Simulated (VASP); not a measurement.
Calculation: LDA (Ceperley-Alder, Perdew-Zunger), VASP's LDA PAW potentials (set 64) (plane waves; VASP 6.6.1).

The input files of a VASP run:

**POSCAR**
```
SiC
6.4973230
  0.0000000000   1.0000000475   1.0000000475
  1.0000000475   0.0000000000   1.0000000475
  1.0000000475   1.0000000475   0.0000000000
Si C
27 27
Cartesian
  0.1666666745   0.1666666745   0.1666666745
  0.5000000238   0.5000000238   0.1666666745
  0.8333333729   0.8333333729   0.1666666745
  0.5000000238   0.1666666745   0.5000000238
  0.8333333730   0.5000000238   0.5000000238
  1.1666667222   0.8333333729   0.5000000238
  0.8333333729   0.1666666745   0.8333333729
  1.1666667222   0.5000000238   0.8333333729
  1.5000000713   0.8333333729   0.8333333729
  0.1666666745   0.5000000238   0.5000000238
  0.5000000238   0.8333333730   0.5000000238
  0.8333333729   1.1666667222   0.5000000238
  0.5000000238   0.5000000238   0.8333333730
  0.8333333730   0.8333333730   0.8333333730
  1.1666667222   1.1666667222   0.8333333730
  0.8333333729   0.5000000238   1.1666667222
  1.1666667222   0.8333333730   1.1666667222
  1.5000000713   1.1666667222   1.1666667222
  0.1666666745   0.8333333729   0.8333333729
  0.5000000238   1.1666667222   0.8333333729
  0.8333333729   1.5000000713   0.8333333729
  0.5000000238   0.8333333729   1.1666667222
  0.8333333730   1.1666667222   1.1666667222
  1.1666667222   1.5000000713   1.1666667222
  0.8333333729   0.8333333729   1.5000000713
  1.1666667222   1.1666667222   1.5000000713
  1.5000000713   1.5000000713   1.5000000713
  0.0000000000   0.0000000000   0.0000000000
  0.3333333491   0.3333333491   0.0000000000
  0.6666666984   0.6666666984   0.0000000000
  0.3333333491   0.0000000000   0.3333333491
  0.6666666983   0.3333333491   0.3333333491
  1.0000000475   0.6666666984   0.3333333491
  0.6666666984   0.0000000000   0.6666666984
  1.0000000475   0.3333333491   0.6666666984
  1.3333333968   0.6666666984   0.6666666984
  0.0000000000   0.3333333491   0.3333333491
  0.3333333491   0.6666666983   0.3333333491
  0.6666666984   1.0000000475   0.3333333491
  0.3333333491   0.3333333491   0.6666666983
  0.6666666983   0.6666666983   0.6666666983
  1.0000000475   1.0000000475   0.6666666983
  0.6666666984   0.3333333491   1.0000000475
  1.0000000475   0.6666666983   1.0000000475
  1.3333333968   1.0000000475   1.0000000475
  0.0000000000   0.6666666984   0.6666666984
  0.3333333491   1.0000000475   0.6666666984
  0.6666666984   1.3333333968   0.6666666984
  0.3333333491   0.6666666984   1.0000000475
  0.6666666983   1.0000000475   1.0000000475
  1.0000000475   1.3333333968   1.0000000475
  0.6666666984   0.6666666984   1.3333333968
  1.0000000475   1.0000000475   1.3333333968
  1.3333333968   1.3333333968   1.3333333968
```

QPOINTS:
```
k-points along high-symmetry lines
13
Line-mode
Cartesian
  0.000000   0.000000   0.000000 ! GAMMA
  0.000000   0.000000  -0.230864 ! X

  0.000000   0.000000  -0.230864 ! X
  0.057716   0.057716  -0.230864 ! U

  0.173148  -0.000000  -0.173148 ! K
  0.000000   0.000000   0.000000 ! GAMMA

  0.000000   0.000000   0.000000 ! GAMMA
  0.115432   0.115432  -0.115432 ! L

  0.115432   0.115432  -0.115432 ! L
  0.115432   0.000000  -0.230864 ! W

  0.115432   0.000000  -0.230864 ! W
  0.000000   0.000000  -0.230864 ! X
```

**INCAR**
```
# general
SYSTEM            =  SiC
PREC              =  Accurate
ENCUT             =  520   # plane-wave cut-off (eV)
LREAL             =  .FALSE.   # projection in real space or not
LASPH             =  .TRUE.   # aspherical one-centre terms

# electronic loop
EDIFF             =  1E-7   # SCF stop (eV)
NELM              =  100   # most electronic steps
ALGO              =  Normal   # blocked Davidson

# smearing
ISMEAR            =  0
SIGMA             =  0.05   # width (eV)

# ions
IBRION            =  6   # finite differences
NSW               =  1   # most ionic steps
ISIF              =  2   # forces and stress, cell fixed
POTIM             =  0.015
NFREE             =  2

# output
LWAVE             =  .FALSE.
LCHARG            =  .FALSE.

# other
LPHON_DISPERSION  =  .TRUE.
```

File KPOINTS:
```
Automatic mesh
0
gamma
3 3 3
0 0 0
```

POTCAR, in this order: Si C (LDA.64 set). Program: vasp_std.

The run wrote:

OSZICAR:
```
       N       E                     dE             d eps       ncg     rms          rms(c)
DAV:   1     0.673360636483E+03    0.67336E+03   -0.10043E+05  1088   0.144E+03
DAV:   2    -0.430329694726E+03   -0.11037E+04   -0.10584E+04  1360   0.250E+02
DAV:   3    -0.503940700183E+03   -0.73611E+02   -0.72914E+02  1264   0.630E+01
DAV:   4    -0.505751192736E+03   -0.18105E+01   -0.18034E+01  1304   0.109E+01
DAV:   5    -0.505797193901E+03   -0.46001E-01   -0.45928E-01  1280   0.171E+00    0.481E+01
DAV:   6    -0.451755268626E+03    0.54042E+02   -0.19005E+02  1192   0.262E+01    0.217E+01
DAV:   7    -0.449878093751E+03    0.18772E+01   -0.13865E+01  1360   0.759E+00    0.894E+00
DAV:   8    -0.449397417205E+03    0.48068E+00   -0.92963E-01  1240   0.209E+00    0.254E+00
DAV:   9    -0.449342086154E+03    0.55331E-01   -0.11812E-01  1216   0.775E-01    0.364E-01
DAV:  10    -0.449342625922E+03   -0.53977E-03   -0.68012E-03  1232   0.204E-01    0.181E-01
DAV:  11    -0.449342677396E+03   -0.51474E-04   -0.18854E-04  1272   0.408E-02    0.733E-02
DAV:  12    -0.449342649826E+03    0.27570E-04   -0.41607E-05  1248   0.130E-02    0.218E-02
DAV:  13    -0.449342648105E+03    0.17211E-05   -0.10885E-05  1248   0.593E-03    0.304E-03
DAV:  14    -0.449342648115E+03   -0.10783E-07   -0.37565E-07   976   0.147E-03
   1 F= -.44934265E+03 E0= -.44934265E+03  d E =-.193148E-12
 Found     2 degrees of freedom:
       N       E                     dE             d eps       ncg     rms          rms(c)
DAV:   1    -0.449339457698E+03    0.31904E-02   -0.58401E-02  2280   0.629E-01    0.106E-01
DAV:   2    -0.449339837119E+03   -0.37942E-03   -0.48334E-03  2608   0.177E-01    0.768E-02
DAV:   3    -0.449339755873E+03    0.81247E-04   -0.23044E-04  2568   0.433E-02    0.462E-02
DAV:   4    -0.449339735033E+03    0.20839E-04   -0.17306E-04  2552   0.315E-02    0.156E-02
DAV:   5    -0.449339732714E+03    0.23195E-05   -0.14028E-05  2672   0.122E-02    0.107E-02
DAV:   6    -0.449339732108E+03    0.60512E-06   -0.13378E-05  2560   0.914E-03    0.506E-03
DAV:   7    -0.449339731928E+03    0.18029E-06   -0.19964E-06  2536   0.406E-03    0.337E-03
DAV:   8    -0.449339731936E+03   -0.80254E-08   -0.41444E-07  2000   0.170E-03
   2 F= -.44933973E+03 E0= -.44933973E+03  d E =-.281304E-11
       N       E                     dE             d eps       ncg     rms          rms(c)
DAV:   1    -0.449339004905E+03    0.72702E-03   -0.19130E-01  2208   0.112E+00    0.210E-01
DAV:   2    -0.449340078028E+03   -0.10731E-02   -0.15170E-02  2600   0.315E-01    0.145E-01
DAV:   3    -0.449339771153E+03    0.30687E-03   -0.10553E-03  2552   0.897E-02    0.694E-02
DAV:   4    -0.449339741640E+03    0.29514E-04   -0.35951E-04  2592   0.483E-02    0.312E-02
DAV:   5    -0.449339734212E+03    0.74282E-05   -0.39707E-05  2904   0.206E-02    0.170E-02
DAV:   6    -0.449339732350E+03    0.18616E-05   -0.41896E-05  2504   0.155E-02    0.101E-02
DAV:   7    -0.449339732177E+03    0.17307E-06   -0.37213E-06  2528   0.507E-03    0.646E-03
DAV:   8    -0.449339731986E+03    0.19082E-06   -0.84907E-07  2456   0.251E-03    0.259E-03
DAV:   9    -0.449339731998E+03   -0.11609E-07   -0.21732E-07  1632   0.112E-03
   3 F= -.44933973E+03 E0= -.44933973E+03  d E =-.286599E-11
       N       E                     dE             d eps       ncg     rms          rms(c)
DAV:   1    -0.449340026794E+03   -0.29481E-03   -0.59552E-01  2208   0.211E+00    0.231E-01
DAV:   2    -0.449340192804E+03   -0.16601E-03   -0.11664E-02  2560   0.282E-01    0.104E-01
DAV:   3    -0.449339893397E+03    0.29941E-03   -0.88136E-04  2624   0.833E-02    0.464E-02
DAV:   4    -0.449339871891E+03    0.21506E-04   -0.31619E-04  2576   0.416E-02    0.258E-02
DAV:   5    -0.449339868356E+03    0.35352E-05   -0.31927E-05  2688   0.149E-02    0.123E-02
DAV:   6    -0.449339866881E+03    0.14745E-05   -0.42724E-06  2608   0.616E-03    0.499E-03
DAV:   7    -0.449339866018E+03    0.86295E-06   -0.11898E-06  2672   0.385E-03    0.120E-03
DAV:   8    -0.449339865778E+03    0.24054E-06   -0.82268E-07  2640   0.266E-03    0.635E-04
DAV:   9    -0.449339865593E+03    0.18461E-06   -0.11408E-07  1712   0.178E-03    0.273E-04
DAV:  10    -0.449339865451E+03    0.14238E-06   -0.41021E-07  2168   0.241E-03    0.238E-04
DAV:  11    -0.449339865446E+03    0.52532E-08   -0.22496E-07  1712   0.157E-03
   4 F= -.44933987E+03 E0= -.44933987E+03  d E =-.272981E-11
       N       E                     dE             d eps       ncg     rms          rms(c)
DAV:   1    -0.449342786671E+03   -0.29212E-02   -0.18052E+00  2184   0.360E+00    0.421E-01
DAV:   2    -0.449340853055E+03    0.19336E-02   -0.24056E-02  2472   0.404E-01    0.163E-01
DAV:   3    -0.449339862382E+03    0.99067E-03   -0.34062E-03  2664   0.157E-01    0.588E-02
DAV:   4    -0.449339868945E+03   -0.65633E-05   -0.96634E-04  2600   0.707E-02    0.392E-02
DAV:   5    -0.449339866693E+03    0.22521E-05   -0.61004E-05  2608   0.194E-02    0.179E-02
DAV:   6    -0.449339865722E+03    0.97109E-06   -0.69749E-06  2544   0.691E-03    0.826E-03
DAV:   7    -0.449339865480E+03    0.24190E-06   -0.74861E-07  2600   0.228E-03    0.160E-03
DAV:   8    -0.449339865455E+03    0.24906E-07   -0.23371E-07  1760   0.134E-03
   5 F= -.44933987E+03 E0= -.44933987E+03  d E =-.272945E-11
```

### OUTCAR
```
------------------------ aborting loop because EDIFF is reached ----------------------------------------
  FORCE on cell =-STRESS in cart. coord.  units (eV):
  Direction    XX          YY          ZZ          XY          YZ          ZX
  --------------------------------------------------------------------------------------
  Total       -0.0171533     -0.0092937     -0.0092937      0.0000000     -0.1298431      0.0000000
  in kB       -0.0500984     -0.0271435     -0.0271435      0.0000000     -0.3792242      0.0000000
  external PRESSURE =      -0.0347951 kB  Pullay stress =       0.0000000 kB
  volume of cell :      548.57
      direct lattice vectors                 reciprocal lattice vectors
     0.000000000  6.497323309  6.497323309    -0.076954767  0.076954767  0.076954767
     6.497323309  0.000000000  6.497323309     0.076954767 -0.076954767  0.076954767
     6.497323309  6.497323309  0.000000000     0.076954767  0.076954767 -0.076954767
 POSITION                                       TOTAL-FORCE (eV/Angst)
 -----------------------------------------------------------------------------------
      1.08289      1.08289      1.08289        -0.079044     -0.036037     -0.036037
      3.24866      3.24866      1.08289         0.005469      0.004687      0.000003
      5.41444      5.41444      1.08289        -0.080840     -0.038980      0.038980
      3.24866      1.08289      3.24866         0.005469      0.000003      0.004687
      5.41444      3.24866      3.24866        -0.003817     -0.000000     -0.000000
      7.58021      5.41444      3.24866        -0.002358     -0.002161      0.004032
      5.41444      1.08289      5.41444        -0.080840      0.038980     -0.038980
      7.58021      3.24866      5.41444        -0.002358      0.004032     -0.002161
      9.74598      5.41444      5.41444         0.006100      0.002029      0.002029
      1.08289      3.24866      3.24866        -0.003697     -0.000000     -0.000000
      3.24866      5.41444      3.24866         0.005469     -0.000003     -0.004687
      5.41444      7.58021      3.24866        -0.002417     -0.002191     -0.004014
      3.24866      3.24866      5.41444         0.005469     -0.004687     -0.000003
      5.41444      5.41444      5.41444         0.001287     -0.000903     -0.000903
      7.58021      7.58021      5.41444         0.001305     -0.000900      0.000900
      5.41444      3.24866      7.58021        -0.002417     -0.004014     -0.002191
      7.58021      5.41444      7.58021         0.001305      0.000900     -0.000900
      9.74598      7.58021      7.58021         0.006100     -0.002029     -0.002029
      1.08289      5.41444      5.41444        -0.079044      0.036037      0.036037
      3.24866      7.58021      5.41444         0.006074      0.002021     -0.002021
      5.41444      9.74598      5.41444        -0.002417      0.004014      0.002191
      3.24866      5.41444      7.58021         0.006074     -0.002021      0.002021
      5.41444      7.58021      7.58021         0.001287      0.000903      0.000903
      7.58021      9.74598      7.58021        -0.002358     -0.004032      0.002161
      5.41444      5.41444      9.74598        -0.002417      0.002191      0.004014
      7.58021      7.58021      9.74598        -0.002358      0.002161     -0.004032
      9.74598      9.74598      9.74598         0.000957     -0.000000     -0.000000
     -0.01500      0.00000      0.00000         0.371215     -0.000000     -0.000000
      2.16577      2.16577      0.00000        -0.011917     -0.016793     -0.005220
      4.33155      4.33155      0.00000        -0.012033     -0.017070      0.005185
      2.16577      0.00000      2.16577        -0.011917     -0.005220     -0.016793
      4.33155      2.16577      2.16577        -0.000647     -0.000337     -0.000337
      6.49732      4.33155      2.16577         0.006482      0.005232     -0.005232
      4.33155      0.00000      4.33155        -0.012033      0.005185     -0.017070
      6.49732      2.16577      4.33155         0.006482     -0.005232      0.005232
      8.66310      4.33155      4.33155        -0.000683     -0.000341     -0.000341
      0.00000      2.16577      2.16577         0.006418      0.005152      0.005152
      2.16577      4.33155      2.16577        -0.000678     -0.000326      0.000326
      4.33155      6.49732      2.16577        -0.012033     -0.005185      0.017070
      2.16577      2.16577      4.33155        -0.000678      0.000326     -0.000326
      4.33155      4.33155      4.33155        -0.000647      0.000337      0.000337
      6.49732      6.49732      4.33155         0.000630     -0.000006     -0.000023
      4.33155      2.16577      6.49732        -0.012033      0.017070     -0.005185
      6.49732      4.33155      6.49732         0.000630     -0.000023     -0.000006
      8.66310      6.49732      6.49732        -0.002166     -0.000000     -0.000000
      0.00000      4.33155      4.33155         0.006418     -0.005152     -0.005152
      2.16577      6.49732      4.33155        -0.011917      0.005220      0.016793
      4.33155      8.66310      4.33155        -0.000663     -0.000334      0.000334
      2.16577      4.33155      6.49732        -0.011917      0.016793      0.005220
      4.33155      6.49732      6.49732        -0.002213     -0.000000     -0.000000
      6.49732      8.66310      6.49732         0.000630      0.000023      0.000006
      4.33155      4.33155      8.66310        -0.000663      0.000334     -0.000334
      6.49732      6.49732      8.66310         0.000630      0.000006      0.000023
      8.66310      8.66310      8.66310        -0.000683      0.000341      0.000341
 -----------------------------------------------------------------------------------
    total drift:                               -0.000206     -0.000001     -0.000001
  FREE ENERGIE OF THE ION-ELECTRON SYSTEM (eV)
  ---------------------------------------------------
  free  energy   TOTEN  =      -449.3398654549 eV

  energy  without entropy=     -449.3398654549  energy(sigma->0) =     -449.33986545
```
(Selected blocks of OUTCAR.)

The cell is a supercell, built from a database entry that may be metastable or hypothetical.
